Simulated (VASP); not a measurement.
Input of a VASP 6.6.1 run:

INCAR

```
SYSTEM = Nd2AlO
PREC = Accurate
ENCUT = 600
EDIFF = 1E-7
ISMEAR = 0
SIGMA = 0.1
LREAL = .False.
LASPH = .True.
NELM = 200
ALGO = Normal
ISIF = 3
LWAVE = .False.
LCHARG = .False.
GGA = PE
IBRION = 2
NSW = 90
EDIFFG = -0.04
GGA_COMPAT = .False.
NELMIN = 4
LMAXMIX = 6
```

Contents of KPOINTS:

```
Automatic mesh
0
Gamma
  4 4 4
  0 0 0
```

Contents of POSCAR:

```
Nd2AlO
1.0
    0.0000000000      4.5597002300      4.5597002300
    4.5597002300      0.0000000000      4.5597002300
    4.5597002300      4.5597002300      0.0000000000
Nd Al O
4 2 2
Direct
    0.1250000000      0.1250000000      0.1250000000
    0.1250000000      0.1250000000      0.6250000000
    0.1250000000      0.6250000000      0.1250000000
    0.6250000000      0.1250000000      0.1250000000
    0.7500000000      0.7500000000      0.7500000000
    0.5000000000      0.5000000000      0.5000000000
    0.2500000000      0.2500000000      0.2500000000
    0.0000000000      0.0000000000      0.0000000000
```

Potentials or basis: VASP PAW PBE potentials, release 64 (Nd_3, Al, O), 4f in core.

Run with:

```sh
$ cat potpaw_PBE.64/Nd_3/POTCAR potpaw_PBE.64/Al/POTCAR potpaw_PBE.64/O/POTCAR > POTCAR
$ mpirun -np 1 vasp_std > vasp.out
```

(1) Estimate the relaxed volume.

(2) Predict the space group after relaxing (to 0.1 Å).

Answers

(1) 34.57 Å³/atom.

(2) Fd-3m (No. 227).

Caveat: the volume moved by over 15 % at a fixed basis, so the end points are rough; the run has no spin polarisation.

The PBE cell relaxation behind this (8 atoms in its input) took 6.5 min of wall time on one MPI rank of Intel Xeon 6975P-C (Granite Rapids). The host was shared with other jobs.
